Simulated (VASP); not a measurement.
A cell of Bi (a7) near equilibrium:

```
CELL_PARAMETERS angstrom
      4.23197    -2.29326     0.01087
      4.23197     2.29326     0.01087
      2.97959     0.00000     3.78031
ATOMIC_POSITIONS crystal
  Bi 0.23411 0.23411 0.23411
  Bi 0.76589 0.76589 0.76589
```

Method: PBE GGA, VASP's PBE PAW potentials (set 64) (plane waves; VASP 6.6.1).

```json
[
 {"run": "as it is", "ΔE (meV/atom)": "0.0", "σxx": "0.14", "σyy": "0.09", "σzz": "0.09", "largest shear component, with its sign (GPa)": "0.02", "largest force (eV/Å)": "0.001"},
 {"run": "after one change", "ΔE (meV/atom)": "0.9", "σxx": "0.41", "σyy": "0.69", "σzz": "0.62", "largest shear component, with its sign (GPa)": "0.09", "largest force (eV/Å)": "0.042"}
]
```
Stress is in GPa, positive when the cell is compressed.

### Question
Name the change that produced these shifts.
A) atom 1 (Bi) moved by 0.025 Å along z
B) isotropic strain of -1.5 %
C) biaxial strain of -0.5 % in the yz plane
D) isotropic strain of +1.0 % with the ions relaxed

### Answer
C, biaxial strain of -0.5 % in the yz plane

The crystal is elemental Bi in the a7 structure.
